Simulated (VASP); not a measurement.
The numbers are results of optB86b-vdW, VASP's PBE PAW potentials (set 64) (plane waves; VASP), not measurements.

The input files of a VASP run:

**POSCAR**
```
Mg3Sb2
1
    2.3091671476    -3.9995949845     0.0000000000
    2.3091671476     3.9995949845     0.0000000000
    0.0000000000     0.0000000000     7.3004441626
Mg Sb
3 2
Direct
  1.0000000000   0.0000000000   1.0000000000
  0.3333330000   0.6666670000   0.6326894535
  0.6666670000   0.3333330000   0.3673105465
  0.3333330000   0.6666670000   0.2252080011
  0.6666670000   0.3333330000   0.7747919989
```

**INCAR**
```
SYSTEM = Mg3Sb2
PREC = Accurate
ENCUT = 520
EDIFF = 1E-7
NELM = 100
ALGO = Normal
LREAL = .FALSE.
LASPH = .TRUE.
ISMEAR = 0
SIGMA = 0.05
GGA = MK
PARAM1 = 0.1234
PARAM2 = 1.0
LUSE_VDW = .TRUE.
AGGAC = 0.0
LMAXMIX = 4
LWAVE = .FALSE.
LCHARG = .FALSE.
ISIF = 4
IBRION = 2
NSW = 30
EDIFFG = -0.01
```

### KPOINTS
```
Automatic mesh
0
Gamma
6 6 3
0 0 0
```

POTCAR, in this order: Mg Sb (PBE.64 set). Program: vasp_std.

Output

### OSZICAR
```
       N       E                     dE             d eps       ncg     rms          rms(c)
DAV:   1     0.596067000015E+02    0.59607E+02   -0.53205E+03   408   0.101E+03
DAV:   2    -0.272317478781E+01   -0.62330E+02   -0.58086E+02   516   0.140E+02
DAV:   3    -0.728201456248E+01   -0.45588E+01   -0.43993E+01   524   0.399E+01
DAV:   4    -0.737800802142E+01   -0.95993E-01   -0.95807E-01   492   0.587E+00
DAV:   5    -0.737942712599E+01   -0.14191E-02   -0.14183E-02   504   0.913E-01    0.420E+00
DAV:   6    -0.684603641661E+01    0.53339E+00   -0.82138E-01   464   0.421E+00    0.253E+00
DAV:   7    -0.675748177637E+01    0.88555E-01   -0.50669E-01   496   0.347E+00    0.105E+00
DAV:   8    -0.676062000419E+01   -0.31382E-02   -0.21715E-02   460   0.103E+00    0.498E-02
DAV:   9    -0.676059850301E+01    0.21501E-04   -0.70567E-04   492   0.198E-01    0.315E-02
DAV:  10    -0.676066379975E+01   -0.65297E-04   -0.11149E-04   444   0.765E-02    0.146E-02
DAV:  11    -0.676067737188E+01   -0.13572E-04   -0.18624E-05   460   0.302E-02    0.520E-03
DAV:  12    -0.676067803944E+01   -0.66755E-06   -0.36359E-06   476   0.110E-02    0.187E-03
DAV:  13    -0.676067819627E+01   -0.15683E-06   -0.57437E-07   456   0.486E-03    0.323E-04
DAV:  14    -0.676067819523E+01    0.10392E-08   -0.19959E-08   284   0.971E-04
   1 F= -.67606782E+01 E0= -.67606739E+01  d E =-.676068E+01
       N       E                     dE             d eps       ncg     rms          rms(c)
DAV:   1    -0.676123524360E+01   -0.55705E-03   -0.82946E-03   456   0.559E-01    0.292E-02
DAV:   2    -0.676122184677E+01    0.13397E-04   -0.33182E-04   480   0.109E-01    0.172E-02
DAV:   3    -0.676119791652E+01    0.23930E-04   -0.53358E-05   504   0.397E-02    0.279E-03
DAV:   4    -0.676119800109E+01   -0.84565E-07   -0.45153E-06   464   0.122E-02    0.164E-03
DAV:   5    -0.676119802005E+01   -0.18959E-07   -0.91721E-08   284   0.220E-03
   2 F= -.67611980E+01 E0= -.67611954E+01  d E =-.519825E-03
       N       E                     dE             d eps       ncg     rms          rms(c)
DAV:   1    -0.676180524698E+01   -0.60725E-03   -0.30428E-02   444   0.107E+00    0.560E-02
DAV:   2    -0.676175403085E+01    0.51216E-04   -0.12209E-03   480   0.209E-01    0.329E-02
DAV:   3    -0.676166523229E+01    0.88799E-04   -0.19545E-04   508   0.759E-02    0.546E-03
DAV:   4    -0.676166536327E+01   -0.13098E-06   -0.16836E-05   464   0.235E-02    0.312E-03
DAV:   5    -0.676166543997E+01   -0.76698E-07   -0.40278E-07   472   0.430E-03
   3 F= -.67616654E+01 E0= -.67616645E+01  d E =-.987245E-03
       N       E                     dE             d eps       ncg     rms          rms(c)
DAV:   1    -0.676167890620E+01   -0.13543E-04   -0.83662E-04   448   0.178E-01    0.915E-03
DAV:   2    -0.676167780289E+01    0.11033E-05   -0.34037E-05   484   0.348E-02    0.539E-03
DAV:   3    -0.676167554891E+01    0.22540E-05   -0.52084E-06   496   0.124E-02    0.951E-04
DAV:   4    -0.676167556188E+01   -0.12974E-07   -0.46859E-07   440   0.391E-03
   4 F= -.67616756E+01 E0= -.67616748E+01  d E =-.997367E-03
       N       E                     dE             d eps       ncg     rms          rms(c)
DAV:   1    -0.676175380799E+01   -0.78259E-04   -0.22100E-03   448   0.293E-01    0.151E-02
DAV:   2    -0.676174887360E+01    0.49344E-05   -0.11671E-04   460   0.694E-02    0.857E-03
DAV:   3    -0.676174355323E+01    0.53204E-05   -0.12687E-05   504   0.207E-02    0.277E-03
DAV:   4    -0.676174328329E+01    0.26994E-06   -0.21318E-06   456   0.892E-03    0.103E-03
DAV:   5    -0.676174326525E+01    0.18037E-07   -0.21697E-07   356   0.283E-03
   5 F= -.67617433E+01 E0= -.67617425E+01  d E =-.677034E-04
```

### OUTCAR
```
------------------------ aborting loop because EDIFF is reached ----------------------------------------
  FORCE on cell =-STRESS in cart. coord.  units (eV):
  Direction    XX          YY          ZZ          XY          YZ          ZX
  --------------------------------------------------------------------------------------
  Total       -1.0222256     -1.0222257     -1.0437733      0.0000000      0.0000000      0.0000000
  in kB      -12.1452563    -12.1452572    -12.4012677      0.0000000      0.0000000      0.0000000
  external PRESSURE =     -12.2305937 kB  Pullay stress =       0.0000000 kB
  volume of cell :      134.85
      direct lattice vectors                 reciprocal lattice vectors
     2.305278475 -3.992859589  0.000000000     0.216893536 -0.125223537 -0.000000000
     2.305278475  3.992859589 -0.000000000     0.216893536  0.125223537  0.000000000
     0.000000000 -0.000000000  7.325094562    -0.000000000  0.000000000  0.136517009
 POSITION                                       TOTAL-FORCE (eV/Angst)
 -----------------------------------------------------------------------------------
      0.00000     -0.00000      7.32509        -0.000000     -0.000000     -0.000000
      2.30528      1.33096      4.63173        -0.000000      0.000000     -0.005737
      2.30528     -1.33096      2.69336        -0.000000     -0.000000      0.005737
      2.30528      1.33096      1.66083         0.000000     -0.000000      0.003328
      2.30528     -1.33096      5.66426         0.000000      0.000000     -0.003328
 -----------------------------------------------------------------------------------
    total drift:                                0.000000      0.000000      0.000000
  FREE ENERGIE OF THE ION-ELECTRON SYSTEM (eV)
  ---------------------------------------------------
  free  energy   TOTEN  =        -6.7617432652 eV

  energy  without entropy=       -6.7617416928  energy(sigma->0) =       -6.76174248

 reached required accuracy - stopping structural energy minimisation
```
(Selected blocks of OUTCAR.)

**CONTCAR**
```
Mg3Sb2
   1.00000000000000
     2.3052784747493349   -3.9928595888773484    0.0000000000000000
     2.3052784747493349    3.9928595888773484   -0.0000000000000000
     0.0000000000000000   -0.0000000000000000    7.3250945622038106
  Mg              Sb
     3     2
Direct
     0.0000000000000000    0.0000000000000000    1.0000000000000000
     0.3333330000000032    0.6666669999999968    0.6323104627278737
     0.6666669999999968    0.3333330000000032    0.3676895372721262
     0.3333330000000032    0.6666669999999968    0.2267319068978496
     0.6666669999999968    0.3333330000000032    0.7732680931021503
```

The compound is Mg3Sb2 in the a-la2o3 structure. This cell is one point of a volume scan, at 1.03 of the reference volume. Symmetry was kept, so distortions that lower it aren't found.
